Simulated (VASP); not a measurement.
All values below come from revPBE GGA, VASP's PBE PAW potentials (set 64) (plane waves; VASP).

VASP ran on this input.

File KPOINTS:
```
Regular mesh
0
G
  4 4 4
```

POSCAR:
```
Se
1
    3.1380599630    -5.4352792569     0.0000000000
    3.1380599630     5.4352792569    -0.0000000000
    0.0000000000     0.0000000000     5.0179253555
Se
3
Direct
  0.0000000000   0.1549597225   0.6666670000
  0.8450402774   0.8450402774   0.0000000000
  0.1549597225   0.0000000000   0.3333330000
```

### INCAR
```
GGA  =  RE
ALGO  =  Normal   ! blocked Davidson
ISMEAR  =  0   ! Gaussian
LCHARG  =  .FALSE.
SYSTEM  =  Se
LREAL  =  .FALSE.
LWAVE  =  .FALSE.
NSW  =  60   ! most ionic steps
LMAXMIX  =  4   ! l cut-off of mixed one-centre charges
SIGMA  =  0.05   ! width (eV)
EDIFF  =  1E-6
IBRION  =  2
PREC  =  Accurate
ISIF  =  3   ! ions, shape and volume
NELM  =  100
ENCUT  =  520
EDIFFG  =  -0.02
LASPH  =  .TRUE.   ! aspherical one-centre terms
```

POTCAR, in this order: Se (PBE.64 set). Program: vasp_std.

What VASP printed:

File OSZICAR:
```
       N       E                     dE             d eps       ncg     rms          rms(c)
DAV:   1     0.106293905669E+03    0.10629E+03   -0.62210E+03   338   0.104E+03
DAV:   2     0.208468114787E+00   -0.10609E+03   -0.10267E+03   541   0.173E+02
DAV:   3    -0.984096674068E+01   -0.10049E+02   -0.10008E+02   383   0.610E+01
DAV:   4    -0.998105307138E+01   -0.14009E+00   -0.14001E+00   408   0.876E+00
DAV:   5    -0.998286218631E+01   -0.18091E-02   -0.18090E-02   428   0.969E-01    0.642E+00
DAV:   6    -0.989058003960E+01    0.92282E-01   -0.53772E-02   403   0.159E+00    0.392E+00
DAV:   7    -0.985178558510E+01    0.38794E-01   -0.11403E-01   358   0.228E+00    0.231E-01
DAV:   8    -0.985256071881E+01   -0.77513E-03   -0.98338E-03   363   0.697E-01    0.114E-01
DAV:   9    -0.985288463154E+01   -0.32391E-03   -0.52596E-04   368   0.196E-01    0.320E-02
DAV:  10    -0.985296958854E+01   -0.84957E-04   -0.16163E-04   363   0.118E-01    0.131E-02
DAV:  11    -0.985297737974E+01   -0.77912E-05   -0.16872E-05   398   0.393E-02    0.471E-03
DAV:  12    -0.985297833148E+01   -0.95174E-06   -0.27107E-06   358   0.167E-02
   1 F= -.98529783E+01 E0= -.98529783E+01  d E =-.985298E+01
       N       E                     dE             d eps       ncg     rms          rms(c)
DAV:   1    -0.985430037652E+01   -0.13230E-02   -0.34350E-02   338   0.113E+00    0.114E-01
DAV:   2    -0.985377994958E+01    0.52043E-03   -0.15434E-03   403   0.247E-01    0.646E-02
DAV:   3    -0.985361990557E+01    0.16004E-03   -0.47394E-04   398   0.127E-01    0.159E-02
DAV:   4    -0.985361479965E+01    0.51059E-05   -0.30779E-05   383   0.372E-02    0.103E-02
DAV:   5    -0.985361261965E+01    0.21800E-05   -0.52427E-06   358   0.167E-02    0.304E-03
DAV:   6    -0.985361253400E+01    0.85643E-07   -0.53085E-07   284   0.591E-03
   2 F= -.98536125E+01 E0= -.98536125E+01  d E =-.634203E-03
       N       E                     dE             d eps       ncg     rms          rms(c)
DAV:   1    -0.985380510792E+01   -0.19249E-03   -0.65901E-03   338   0.493E-01    0.498E-02
DAV:   2    -0.985370777960E+01    0.97328E-04   -0.29587E-04   408   0.108E-01    0.283E-02
DAV:   3    -0.985367709625E+01    0.30683E-04   -0.87459E-05   388   0.545E-02    0.690E-03
DAV:   4    -0.985367584852E+01    0.12477E-05   -0.57881E-06   388   0.161E-02    0.440E-03
DAV:   5    -0.985367524396E+01    0.60456E-06   -0.89570E-07   254   0.733E-03
   3 F= -.98536752E+01 E0= -.98536752E+01  d E =-.696912E-03
       N       E                     dE             d eps       ncg     rms          rms(c)
DAV:   1    -0.985441570839E+01   -0.73986E-03   -0.50805E-02   338   0.134E+00    0.180E-01
DAV:   2    -0.985404509380E+01    0.37061E-03   -0.16351E-03   413   0.278E-01    0.730E-02
DAV:   3    -0.985387691284E+01    0.16818E-03   -0.46582E-04   403   0.132E-01    0.222E-02
DAV:   4    -0.985388000275E+01   -0.30899E-05   -0.63261E-05   403   0.491E-02    0.116E-02
DAV:   5    -0.985388160977E+01   -0.16070E-05   -0.40513E-06   373   0.147E-02    0.368E-03
DAV:   6    -0.985388205787E+01   -0.44809E-06   -0.10270E-06   244   0.744E-03
   4 F= -.98538821E+01 E0= -.98538821E+01  d E =-.206814E-03
       N       E                     dE             d eps       ncg     rms          rms(c)
DAV:   1    -0.985395544880E+01   -0.73839E-04   -0.36164E-03   338   0.357E-01    0.480E-02
DAV:   2    -0.985392777377E+01    0.27675E-04   -0.11662E-04   423   0.743E-02    0.195E-02
DAV:   3    -0.985391422464E+01    0.13549E-04   -0.33470E-05   403   0.355E-02    0.584E-03
DAV:   4    -0.985391400765E+01    0.21700E-06   -0.44949E-06   358   0.131E-02
   5 F= -.98539140E+01 E0= -.98539140E+01  d E =-.238764E-03
```

OUTCAR:
```
------------------------ aborting loop because EDIFF is reached ----------------------------------------
  FORCE on cell =-STRESS in cart. coord.  units (eV):
  Direction    XX          YY          ZZ          XY          YZ          ZX
  --------------------------------------------------------------------------------------
  Total        0.0228776      0.0228776      0.0119977     -0.0000000     -0.0000000      0.0000000
  in kB        0.2140690      0.2140690      0.1122641     -0.0000000     -0.0000000      0.0000000
  external PRESSURE =       0.1801340 kB  Pullay stress =       0.0000000 kB
  volume of cell :      171.23
      direct lattice vectors                 reciprocal lattice vectors
     3.147704183 -5.451983536 -0.000000000     0.158845931 -0.091709741  0.000000000
     3.147704183  5.451983536  0.000000000     0.158845931  0.091709741  0.000000000
     0.000000000  0.000000000  4.988717473     0.000000000 -0.000000000  0.200452322
 POSITION                                       TOTAL-FORCE (eV/Angst)
 -----------------------------------------------------------------------------------
      3.63711     -4.60430      3.32581        -0.003846     -0.006661     -0.000000
      5.31659      0.00000      0.00000         0.007692      0.000000     -0.000000
      3.63711      4.60430      1.66290        -0.003846      0.006661      0.000000
 -----------------------------------------------------------------------------------
    total drift:                               -0.000044     -0.000494      0.000001
  FREE ENERGIE OF THE ION-ELECTRON SYSTEM (eV)
  ---------------------------------------------------
  free  energy   TOTEN  =        -9.8539140076 eV

  energy  without entropy=       -9.8539140076  energy(sigma->0) =       -9.85391401

 reached required accuracy - stopping structural energy minimisation
```
(Selected blocks of OUTCAR.)

File CONTCAR:
```
Se
   1.00000000000000
     3.1477041830569461   -5.4519835357040867   -0.0000000000000000
     3.1477041830569461    5.4519835357040867    0.0000000000000000
     0.0000000000000000    0.0000000000000000    4.9887174728968251
  Se
     3
Direct
     0.9999999999999950    0.1554816997980593    0.6666669999999968
     0.8445183001019508    0.8445183001019508    0.0000000000000000
     0.1554816997980593    0.9999999999999950    0.3333330000000032
```

Without a dispersion term in the relaxation, distances and binding between the weakly bound layers, chains or molecules are unreliable, and so is what depends on them.

The compound is Se, set up as trigonal selenium (helical chains along c). At this level the chains have drifted far apart, already in the starting cell: the cell is much wider across the chains than that of real trigonal selenium. The result is close to a set of separate chains, and the width at which the run stops isn't a reliable lattice constant. This run relaxes it. Symmetry was kept, so distortions that lower it aren't found. The start is the result of an earlier pass.
